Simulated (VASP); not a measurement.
Input:

```
Al2Pt
1.0
    0.00000     2.94588     2.90973
    2.98961     0.00000     2.90973
    2.98961     2.94588     0.00000
Al Pt
2 1
Cartesian
  1.49481   1.47294   1.45487
  4.48442   4.41881   4.36460
  0.09130   0.00000   0.00000
```

Calculation: PBE GGA, VASP's PBE PAW potentials (set 64) (plane waves; VASP 6.6.1). Settings: 400 eV cut-off, 8×8×8 Γ-centred mesh, first-order Methfessel-Paxton smearing of 0.10 eV, potentials Al Pt.

Unless said otherwise, spin-orbit coupling is left out, though it shifts the bands of the heavy elements here.

Predict the energy per atom (σ→0), pressure, largest force, band gap (on the k-mesh) with the smallest direct gap where there is one.

- band gap (on the k-mesh): none (metal, semimetal or under 0.01 eV)
- energy per atom (σ→0): -5.395 eV/atom
- pressure: 37.3 kbar
- largest force: 0.836 eV/Å

The compound is PtAl2 in the fluorite structure. The cell was not relaxed at this level, atoms are displaced from their ideal sites.
